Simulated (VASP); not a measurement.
Given:

```
CELL_PARAMETERS angstrom
      0.00000     2.98613     2.98613
      2.98613     0.00000     2.98613
      2.98613     2.98613     0.00000
ATOMIC_POSITIONS crystal
  Pb 0.00000 0.00000 0.00000
  S  0.50000 0.50000 0.50000
```

All values below come from r2SCAN meta-GGA, VASP's PBE PAW potentials (set 64) (plane waves; VASP 6.6.1). Settings: 480 eV cut-off, 10×10×10 Γ-centred mesh, Gaussian smearing of 0.050 eV, potentials Pb_d S.

Stress in GPa, positive for a compressed cell; the cube axes lie along x, y and z, and the ions stay on their sites.

| strain | σxx | σyy | σzz |
|---|---|---|---|
| none | 0.05 | 0.05 | 0.05 |
| εxx = +0.5 %, εyy = +0.5 % | -0.71 | -0.71 | -0.12 |
| εxx = -0.5 %, εyy = -0.5 % | 0.87 | 0.87 | 0.23 |
| εxx = +1.0 %, εyy = +1.0 % | -1.42 | -1.42 | -0.30 |
| εxx = -1.0 %, εyy = -1.0 % | 1.74 | 1.74 | 0.41 |
| εxx = -1.5 %, εyy = -1.5 % | 2.66 | 2.66 | 0.59 |

### Question
Fit C11 and C12 to these rows, and predict the stress for εxx = -2.0 %, εyy = -2.0 %.

### Answer
Least squares on Δσ_i = −C11 ε_i − C12 (ε_j + ε_k) over all components shown gives C11 = 148 GPa and C12 = 18 GPa, and so σxx, σyy, σzz = 3.36, 3.36, 0.76 GPa. The run gave 3.65, 3.65, 0.78 GPa; the difference holds the non-linear terms and numerical noise.

Left out are shears, moved atoms, failed runs and, from the fit, strains over 2.5 %.

The compound is PbS in the rock salt structure.
